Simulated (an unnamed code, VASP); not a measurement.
# GeSe in two plane-wave programs, part 2 of 2

Aim: how closely do two programs agree when they are given the same cell, functional and k mesh? The cell is generated by rule, not measured, and may not be a known phase. The cell is taken from a series of runs on this material, whose earlier steps may have relaxed, scaled, displaced or heated it; both programs get it as it stands.

VASP 6.6.1 and the unnamed code.

So far: Set-up; the unnamed code: zone-centre phonons, PBEsol.

## 3. VASP: zone-centre phonons, PBEsol

Level of this step: PBEsol; plane waves and PAW (Ge_d, Se); invented cell (VASP).

The same cell, functional, mesh and smearing now go to VASP, with its own data sets.

Lines of VASP's logs that name or quote its potential files are left out.

Contents of INCAR:

```
SYSTEM = GeSe
PREC = Accurate
ENCUT = 500
EDIFF = 1E-08
NELM = 120
ISMEAR = 1
SIGMA = 0.15
LREAL = .FALSE.
ALGO = Normal
GGA = PS
NBANDS = 26
LORBIT = 11
LWAVE = .FALSE.
LCHARG = .FALSE.
ISIF = 2
IBRION = 8
LASPH = .TRUE.
GGA_COMPAT = .FALSE.
KPAR = 2
```

Contents of POSCAR:

```
GeSe
1.0
    3.7586911397      0.0000000000      0.0000000000
   -1.8793455699      3.2551220120      0.0000000000
    0.0000000000      0.0000000000      7.6322262077
Ge Se
2 2
Direct
    0.0000000000      0.0000000000      0.4689916908
    0.0000000000      0.0000000000      0.9689916908
    0.6666666667      0.3333333333      0.7810083092
    0.3333333333      0.6666666667      0.2810083092
```

Contents of KPOINTS:

```
Automatic mesh
0
Gamma
12 12 6
0 0 0
```

The projector-augmented-wave data sets are Ge_d and Se (PBE family, release 64).

Started as:

```
mpirun -np 2 vasp_std
```

Numbers of over 12 decimals in the logs are rounded to 6 here.

What it wrote:

```text
[banner, memory and clock lines left out]
running    2 mpi-ranks, on    1 nodes
 distrk:  each k-point on    1 cores,    2 groups
 distr:  one band on    1 cores,    1 groups

 POSCAR found type information on POSCAR GeSe
 POSCAR found :  2 types and       4 ions
|                                                                             |
|               ----> ADVICE to this user running VASP <----                  |
|                                                                             |
|     You enforced a specific xc type in the INCAR file but a different       |
|     [... a line on the potential file left out ...]
|     I HOPE YOU KNOW WHAT YOU ARE DOING!                                     |
|                                                                             |

 LDA part: xc-table for (Slater+PW92), standard interpolation
 POSCAR, INCAR and KPOINTS ok, starting setup
 FFT: planning ... GRIDC
 FFT: planning ... GRID_SOFT
 FFT: planning ... GRID
 WAVECAR not read
 entering main loop
       N       E                     dE             d eps       ncg     rms          rms(c)
DAV:   1     0.315622516122E+03    0.31562E+03   -0.18544E+04  4562   0.321E+03
DAV:   2     0.335662399701E+02   -0.28206E+03   -0.27488E+03  4048   0.649E+02
DAV:   3    -0.162195157187E+02   -0.49786E+02   -0.48944E+02  4932   0.170E+02
DAV:   4    -0.184646555085E+02   -0.22451E+01   -0.22365E+01  4486   0.393E+01
DAV:   5    -0.185102905350E+02   -0.45635E-01   -0.45598E-01  4694   0.644E+00    0.487E+00
DAV:   6    -0.183552031641E+02    0.15509E+00   -0.33028E-01  5214   0.388E+00    0.301E+00
DAV:   7    -0.183407405583E+02    0.14463E-01   -0.97979E-02  4484   0.152E+00    0.783E-01
DAV:   8    -0.183391260226E+02    0.16145E-02   -0.10585E-02  4914   0.853E-01    0.138E-01
DAV:   9    -0.183392380378E+02   -0.11202E-03   -0.10616E-03  4414   0.249E-01    0.604E-02
DAV:  10    -0.183392485968E+02   -0.10559E-04   -0.89316E-05  4978   0.618E-02    0.206E-02
DAV:  11    -0.183392555408E+02   -0.69439E-05   -0.19126E-05  5128   0.401E-02    0.526E-03
DAV:  12    -0.183392547665E+02    0.77429E-06   -0.27081E-06  4590   0.105E-02    0.389E-03
DAV:  13    -0.183392547886E+02   -0.22163E-07   -0.48515E-07  4370   0.417E-03    0.108E-03
DAV:  14    -0.183392547956E+02   -0.69786E-08   -0.17455E-08  3482   0.126E-03
   1 F= -.18339255E+02 E0= -.18339285E+02  d E =0.903251E-04
 Linear response reoptimize wavefunctions to high precision
DAV:   1    -0.183392547530E+02    0.42613E-07   -0.11933E-08  3866   0.849E-04
DAV:   2    -0.183392547531E+02   -0.52751E-10   -0.79709E-10  1988   0.201E-04
 Linear response DOF=           4
 Linear response progress:
  Degree of freedom:   1/  4
       N       E                     dE             d eps       ncg     rms          rms(c)
RMM:   1    -0.187030285635E+00   -0.18703E+00    0.53864E+00 27029   0.423E+01
RMM:   2    -0.193210149944E+00   -0.61799E-02   -0.11363E-02 41917   0.711E-01    0.465E-02
RMM:   3    -0.193123899113E+00    0.86251E-04   -0.45274E-04 39143   0.174E-01    0.278E-02
RMM:   4    -0.192962665088E+00    0.16123E-03   -0.82530E-05 42171   0.735E-02    0.493E-03
RMM:   5    -0.192978919712E+00   -0.16255E-04   -0.33630E-05 41731   0.200E-02    0.156E-03
RMM:   6    -0.192983881916E+00   -0.49622E-05   -0.83959E-06 44032   0.798E-03    0.365E-04
RMM:   7    -0.192985315466E+00   -0.14336E-05   -0.85698E-06 43907   0.286E-03    0.166E-04
RMM:   8    -0.192985263635E+00    0.51831E-07   -0.33894E-06 45143   0.132E-03    0.462E-05
RMM:   9    -0.192985303566E+00   -0.39931E-07   -0.11882E-06 45153   0.599E-04    0.199E-05
RMM:  10    -0.192985521619E+00   -0.21805E-06   -0.19286E-07 47037   0.300E-04    0.593E-06
RMM:  11    -0.192985519533E+00    0.20861E-08   -0.26813E-07 44343   0.164E-04    0.699E-06
RMM:  12    -0.192985584182E+00   -0.64649E-07   -0.88794E-08 46643   0.934E-05    0.302E-06
RMM:  13    -0.192985641673E+00   -0.57491E-07   -0.73270E-08 46731   0.570E-05    0.471E-07
RMM:  14    -0.192985633498E+00    0.81747E-08   -0.24369E-08 47914   0.352E-05    0.921E-07
 first order change of Fermi-energy   0.14021E-05
 force on displaced ion       1 direction 1 :  -3.475   0.000  -0.000
 Linear response progress:
  Degree of freedom:   2/  4
       N       E                     dE             d eps       ncg     rms          rms(c)
RMM:   1    -0.201729641188E+00   -0.20173E+00    0.58028E+00  5727   0.440E+01
RMM:   2    -0.206260688045E+00   -0.45310E-02   -0.13871E-02  8708   0.114E+00    0.897E-02
RMM:   3    -0.206469357369E+00   -0.20867E-03   -0.29664E-03  9421   0.430E-01    0.545E-02
RMM:   4    -0.206207221766E+00    0.26214E-03    0.22239E-04  8866   0.102E-01    0.310E-02
RMM:   5    -0.206139222425E+00    0.67999E-04   -0.74376E-05  9792   0.558E-02    0.937E-03
RMM:   6    -0.206163933093E+00   -0.24711E-04   -0.27928E-05  9411   0.181E-02    0.195E-03
RMM:   7    -0.206177052577E+00   -0.13119E-04   -0.40179E-05 10140   0.690E-03    0.612E-04
RMM:   8    -0.206177947061E+00   -0.89448E-06   -0.98848E-06 10085   0.244E-03    0.308E-04
RMM:   9    -0.206178532750E+00   -0.58569E-06   -0.13146E-06  9690   0.120E-03    0.124E-04
RMM:  10    -0.206179458007E+00   -0.92526E-06   -0.74932E-06 10452   0.626E-04    0.325E-05
RMM:  11    -0.206179103278E+00    0.35473E-06   -0.16686E-06 10081   0.327E-04    0.166E-05
RMM:  12    -0.206179432941E+00   -0.32966E-06   -0.21975E-06 10596   0.194E-04    0.971E-06
RMM:  13    -0.206179173675E+00    0.25927E-06   -0.16988E-06  9610   0.127E-04    0.993E-06
RMM:  14    -0.206179150934E+00    0.22741E-07   -0.88175E-07 10067   0.735E-05    0.619E-06
RMM:  15    -0.206179136562E+00    0.14372E-07   -0.65866E-07 10535   0.465E-05    0.582E-06
RMM:  16    -0.206179181252E+00   -0.44690E-07   -0.40636E-07 10102   0.337E-05    0.646E-07
RMM:  17    -0.206179169531E+00    0.11722E-07   -0.35422E-07 10890   0.202E-05    0.697E-07
RMM:  18    -0.206179161908E+00    0.76228E-08   -0.23735E-07  9109   0.133E-05    0.796E-07
RMM:  19    -0.206179162368E+00   -0.46008E-09   -0.15505E-07 10170   0.962E-06    0.209E-07
RMM:  20    -0.206179162323E+00    0.44492E-10   -0.11424E-07  9068   0.664E-06    0.176E-07
RMM:  21    -0.206179160329E+00    0.19943E-08   -0.91890E-08  6434   0.466E-06    0.169E-07
 first order change of Fermi-energy  -0.98166E-01
 force on displaced ion       1 direction 3 :  -0.000  -0.000  -7.841
 Linear response progress:
  Degree of freedom:   3/  4
       N       E                     dE             d eps       ncg     rms          rms(c)
RMM:   1    -0.785329425436E-01   -0.78533E-01    0.76025E-02 45960   0.114E+00
RMM:   2    -0.783209802643E-01    0.21196E-03   -0.38219E-03 36710   0.288E-01    0.700E-02
RMM:   3    -0.784849395976E-01   -0.16396E-03   -0.13441E-04 37842   0.624E-02    0.383E-02
RMM:   4    -0.787173610717E-01   -0.23242E-03   -0.58031E-05 41184   0.383E-02    0.480E-03
RMM:   5    -0.787119082387E-01    0.54528E-05   -0.43180E-06 41999   0.828E-03    0.205E-03
RMM:   6    -0.787054977384E-01    0.64105E-05    0.97964E-08 40492   0.178E-03    0.881E-04
RMM:   7    -0.787073983283E-01   -0.19006E-05   -0.36994E-07 41932   0.683E-04    0.200E-04
RMM:   8    -0.787074079614E-01   -0.96331E-08   -0.16442E-08 41547   0.188E-04    0.303E-05
 first order change of Fermi-energy  -0.12482E-04
 force on displaced ion       3 direction 1 :  -3.981  -0.001  -0.000
 Linear response progress:
  Degree of freedom:   4/  4
       N       E                     dE             d eps       ncg     rms          rms(c)
RMM:   1    -0.103982298758E+00   -0.10398E+00    0.85990E-02 10116   0.146E+00
RMM:   2    -0.101957125243E+00    0.20252E-02   -0.57100E-03  8415   0.550E-01    0.858E-02
RMM:   3    -0.101624683632E+00    0.33244E-03    0.13743E-03  8426   0.222E-01    0.418E-02
RMM:   4    -0.101720796654E+00   -0.96113E-04    0.69819E-04  8564   0.910E-02    0.212E-02
RMM:   5    -0.101794942204E+00   -0.74146E-04    0.20233E-04  8859   0.437E-02    0.601E-03
RMM:   6    -0.101807767267E+00   -0.12825E-04    0.14574E-04  8860   0.205E-02    0.249E-03
RMM:   7    -0.101817972154E+00   -0.10205E-04    0.61686E-05  8461   0.972E-03    0.420E-04
RMM:   8    -0.101820845148E+00   -0.28730E-05    0.30174E-05  9111   0.521E-03    0.235E-04
RMM:   9    -0.101822463380E+00   -0.16182E-05    0.13698E-05  8709   0.198E-03    0.638E-05
RMM:  10    -0.101823192414E+00   -0.72903E-06    0.63082E-06  8926   0.106E-03    0.495E-05
RMM:  11    -0.101823639594E+00   -0.44718E-06    0.18496E-06  8975   0.394E-04    0.131E-05
RMM:  12    -0.101823714241E+00   -0.74647E-07    0.11771E-06  9466   0.195E-04    0.640E-06
RMM:  13    -0.101823779735E+00   -0.65494E-07    0.58242E-07  9003   0.950E-05    0.157E-06
RMM:  14    -0.101823809098E+00   -0.29363E-07    0.30212E-07  8680   0.504E-05    0.106E-06
RMM:  15    -0.101823821972E+00   -0.12874E-07    0.17174E-07  6227   0.204E-05    0.755E-07
RMM:  16    -0.101823831533E+00   -0.95613E-08    0.70775E-08  6994   0.105E-05    0.292E-07
 first order change of Fermi-energy   0.98252E-01
 force on displaced ion       3 direction 3 :  -0.000   0.000  -6.614
 Linear response finished
```

Parts of OUTCAR (step 3):

```text
ion  position               nearest neighbor table
   1  0.000  0.000  0.469-   4 2.60   4 2.60   4 2.60
   2  0.000  0.000  0.969-   3 2.60   3 2.60   3 2.60
   3  0.667  0.333  0.781-   2 2.60   2 2.60   2 2.60
   4  0.333  0.667  0.281-   1 2.60   1 2.60   1 2.60

  LATTYP: Found a hexagonal cell.
 ALAT       =     3.7586911397
 C/A-ratio  =     2.0305542339

 Subroutine GETGRP returns: Found 12 space group operations
 (whereof  6 operations were pure point group operations)

The static configuration has the point symmetry C_3v.
 The point group associated with its full space group is C_6v.

 Found     76 irreducible k-points:

   k-points           NKPTS =     76   k-points in BZ     NKDIM =     76   number of bands    NBANDS=     26

   dimension x,y,z NGX =    28 NGY =   28 NGZ =   56
   dimension x,y,z NGXF=    56 NGYF=   56 NGZF=  112

   ENCUT  =  500.0 eV  36.75 Ry    6.06 a.u.   6.85  6.85 13.92*2*pi/ulx,y,z

   NELECT =      40.0000    total number of electrons

 k-points in reciprocal lattice and weights: Automatic mesh
   0.00000000  0.00000000  0.00000000       0.001
   0.08333333  0.00000000  0.00000000       0.007
   0.16666667  0.00000000  0.00000000       0.007
   0.25000000  0.00000000  0.00000000       0.007
   0.33333333  0.00000000  0.00000000       0.007
   0.41666667  0.00000000  0.00000000       0.007
   0.50000000  0.00000000  0.00000000       0.003
   0.08333333  0.08333333  0.00000000       0.007
   0.16666667  0.08333333  0.00000000       0.014
[...]
0.33333333  0.25000000  0.50000000       0.014
   0.33333333  0.33333333  0.50000000       0.002

 average (electrostatic) potential at core
       1 -74.7065       2 -74.7065       3 -54.0470       4 -54.0470

  Total        0.0267837      0.0267837      0.0316764     -0.0000000      0.0000000     -0.0000000
  in kB        0.4595433      0.4595433      0.5434902     -0.0000000      0.0000000     -0.0000000
  external PRESSURE =       0.4875256 kB  Pullay stress =       0.0000000 kB

  energy-cutoff  :      500.00
  volume of cell :       93.38
      direct lattice vectors                 reciprocal lattice vectors
     3.758691140  0.000000000  0.000000000     0.266050059  0.153604073  0.000000000
    -1.879345570  3.255122012  0.000000000     0.000000000  0.307208147  0.000000000
     0.000000000  0.000000000  7.632226208     0.000000000  0.000000000  0.131023370

 POSITION                                       TOTAL-FORCE (eV/Angst)
 -----------------------------------------------------------------------------------
      0.00000      0.00000      3.57945        -0.000000      0.000000      0.021262
      0.00000      0.00000      7.39556         0.000000      0.000000      0.021262
      1.87935      1.08504      5.96083        -0.000000      0.000000     -0.021262
     -0.00000      2.17008      2.14472         0.000000     -0.000000     -0.021262
 -----------------------------------------------------------------------------------
    total drift:                                0.000000      0.000000      0.000509

 Eigenvectors and eigenvalues of the dynamical matrix
 ----------------------------------------------------

   1 f  =    7.110705 THz    44.677877 2PiTHz  237.187587 cm-1    29.407500 meV
             X         Y         Z           dx          dy          dz
      0.000000  0.000000  3.579451    -0.000000    0.000000   -0.557334
      0.000000  0.000000  7.395564     0.000000   -0.000000    0.557334
      1.879346  1.085041  5.960832    -0.000000    0.000000   -0.435177
     -0.000000  2.170081  2.144719     0.000000   -0.000000    0.435177

   2 f  =    5.988124 THz    37.624491 2PiTHz  199.742310 cm-1    24.764879 meV
             X         Y         Z           dx          dy          dz
      0.000000  0.000000  3.579451    -0.000000   -0.000000    0.509350
      0.000000  0.000000  7.395564     0.000000    0.000000    0.509350
      1.879346  1.085041  5.960832    -0.000000   -0.000000   -0.490472
     -0.000000  2.170081  2.144719     0.000000    0.000000   -0.490472

   3 f  =    4.824456 THz    30.312953 2PiTHz  160.926539 cm-1    19.952339 meV
             X         Y         Z           dx          dy          dz
      0.000000  0.000000  3.579451     0.204770   -0.428148    0.000000
      0.000000  0.000000  7.395564    -0.204770    0.428148    0.000000
      1.879346  1.085041  5.960832     0.226161   -0.472874   -0.000000
     -0.000000  2.170081  2.144719    -0.226161    0.472874    0.000000

   4 f  =    4.824456 THz    30.312953 2PiTHz  160.926539 cm-1    19.952339 meV
             X         Y         Z           dx          dy          dz
      0.000000  0.000000  3.579451     0.428148    0.204770    0.000000
      0.000000  0.000000  7.395564    -0.428148   -0.204770    0.000000
      1.879346  1.085041  5.960832     0.472874    0.226161   -0.000000
     -0.000000  2.170081  2.144719    -0.472874   -0.226161   -0.000000

   5 f  =    4.736643 THz    29.761205 2PiTHz  157.997398 cm-1    19.589172 meV
             X         Y         Z           dx          dy          dz
      0.000000  0.000000  3.579451     0.219644   -0.459251    0.000000
      0.000000  0.000000  7.395564     0.219644   -0.459251    0.000000
      1.879346  1.085041  5.960832    -0.211743    0.442730   -0.000000
     -0.000000  2.170081  2.144719    -0.211743    0.442730    0.000000

   6 f  =    4.736643 THz    29.761205 2PiTHz  157.997398 cm-1    19.589172 meV
             X         Y         Z           dx          dy          dz
      0.000000  0.000000  3.579451     0.459251    0.219644    0.000000
      0.000000  0.000000  7.395564     0.459251    0.219644    0.000000
      1.879346  1.085041  5.960832    -0.442730   -0.211743   -0.000000
     -0.000000  2.170081  2.144719    -0.442730   -0.211743   -0.000000

   7 f  =    2.703650 THz    16.987537 2PiTHz   90.184071 cm-1    11.181395 meV
             X         Y         Z           dx          dy          dz
      0.000000  0.000000  3.579451    -0.000000    0.000000    0.435177
      0.000000  0.000000  7.395564     0.000000   -0.000000   -0.435177
      1.879346  1.085041  5.960832     0.000000   -0.000000   -0.557334
     -0.000000  2.170081  2.144719    -0.000000    0.000000    0.557334

   8 f  =    1.525709 THz     9.586315 2PiTHz   50.892187 cm-1     6.309824 meV
             X         Y         Z           dx          dy          dz
      0.000000  0.000000  3.579451     0.226154   -0.472877    0.000000
      0.000000  0.000000  7.395564    -0.226154    0.472877   -0.000000
      1.879346  1.085041  5.960832    -0.204763    0.428151   -0.000000
     -0.000000  2.170081  2.144719     0.204763   -0.428151    0.000000

   9 f  =    1.525709 THz     9.586315 2PiTHz   50.892187 cm-1     6.309824 meV
             X         Y         Z           dx          dy          dz
      0.000000  0.000000  3.579451    -0.472877   -0.226154   -0.000000
      0.000000  0.000000  7.395564     0.472877    0.226154   -0.000000
      1.879346  1.085041  5.960832     0.428151    0.204763   -0.000000
     -0.000000  2.170081  2.144719    -0.428151   -0.204763   -0.000000

  10 f/i=    0.012425 THz     0.078071 2PiTHz    0.414469 cm-1     0.051388 meV
             X         Y         Z           dx          dy          dz
      0.000000  0.000000  3.579451    -0.000000   -0.000000   -0.490472
      0.000000  0.000000  7.395564    -0.000000   -0.000000   -0.490472
      1.879346  1.085041  5.960832    -0.000000   -0.000000   -0.509350
     -0.000000  2.170081  2.144719    -0.000000   -0.000000   -0.509350

  11 f/i=    0.012506 THz     0.078576 2PiTHz    0.417147 cm-1     0.051720 meV
             X         Y         Z           dx          dy          dz
      0.000000  0.000000  3.579451    -0.223886    0.436715   -0.000000
      0.000000  0.000000  7.395564    -0.223886    0.436715   -0.000000
      1.879346  1.085041  5.960832    -0.232240    0.453011   -0.000000
     -0.000000  2.170081  2.144719    -0.232240    0.453011   -0.000000

  12 f/i=    0.012506 THz     0.078576 2PiTHz    0.417147 cm-1     0.051720 meV
             X         Y         Z           dx          dy          dz
      0.000000  0.000000  3.579451    -0.436715   -0.223886    0.000000
      0.000000  0.000000  7.395564    -0.436715   -0.223886    0.000000
      1.879346  1.085041  5.960832    -0.453011   -0.232240    0.000000
     -0.000000  2.170081  2.144719    -0.453011   -0.232240    0.000000

 ELASTIC MODULI CONTR FROM IONIC RELAXATION (kBar)
 Direction    XX          YY          ZZ          XY          YZ          ZX
 --------------------------------------------------------------------------------
 XX        -229.7897     14.8816   -248.2066      0.0000     -0.0000      0.0000
 YY          14.8816   -229.7897   -248.2066      0.0000      0.0000     -0.0000
 ZZ        -248.2066   -248.2066   -573.3289      0.0000     -0.0000     -0.0000
 XY           0.0000      0.0000      0.0000   -122.3357     -0.0000     -0.0000
 YZ          -0.0000      0.0000     -0.0000     -0.0000   -236.1492      0.0000
 ZX           0.0000     -0.0000     -0.0000      0.0000      0.0000   -251.8380
 --------------------------------------------------------------------------------
```

Energies printed during the response cycles are not total energies of the cell. The PAW data sets were made with PBE, which is usual practice but a small mismatch for other functionals.

## 4. Differences

Known differences besides the potentials themselves: the data sets hold 60 valence electrons in the unnamed code (on its default PAW (the set named soft_2) files) and 40 in VASP; the cutoff is 420 eV in the unnamed code and 500 eV in VASP; the unnamed code makes its cores anew for this functional, VASP keeps those of its PBE data sets. Total energies have different zeros and are not compared.

Both answers:

```tsv
quantity	unnamed code	VASP	difference
optical mode 1 to 2 (cm⁻¹)	52.5	50.9	+3.12 %
optical mode 3 (cm⁻¹)	92.2	90.2	+2.20 %
optical mode 4 to 5 (cm⁻¹)	157.4	158.0	-0.38 %
optical mode 6 to 7 (cm⁻¹)	160.8	160.9	-0.11 %
optical mode 8 (cm⁻¹)	199.2	199.7	-0.28 %
optical mode 9 (cm⁻¹)	236.6	237.2	-0.25 %
```

Modes are paired by rising frequency, not by their patterns, so a pair may set unlike modes beside each other; they are those without the splitting of longitudinal modes.

## 5. Summary of results

- r.m.s. difference of the optical zone-centre modes, each program's sorted by frequency (zone-centre phonons, PBEsol): 1.1 cm⁻¹
- difference in optical mode 1 to 2 (zone-centre phonons, PBEsol): +3.1 %

The r.m.s. difference of the optical zone-centre modes, each program's sorted by frequency is 1.1 cm⁻¹ (zone-centre phonons, PBEsol). The data sets hold unlike numbers of valence electrons (60 in the unnamed code and 40 in VASP), so part of the differences may come from the potentials. Among the rows given in per cent, the largest difference of the zone-centre phonons, PBEsol pair is in optical mode 1 to 2, +3.1 %. Such differences can come from data sets, numerical settings and the points named under the comparisons, not from the functional's error against experiment.

[Lines on the potential files, build, host, timing and source positions are cut from VASP's logs without a mark.]

[Logs are printed without paths, hosts, clocks, repeated set-up lines and the standing remarks that a program may print on its own settings, such as how far it seeks lower states.]

[Hosts, paths, dates, database ids (printed as entryN), source tags and the programs' standing remarks are cut or masked in the printed files.]

[VASP runs that did not converge can be left out without a line of their own.]
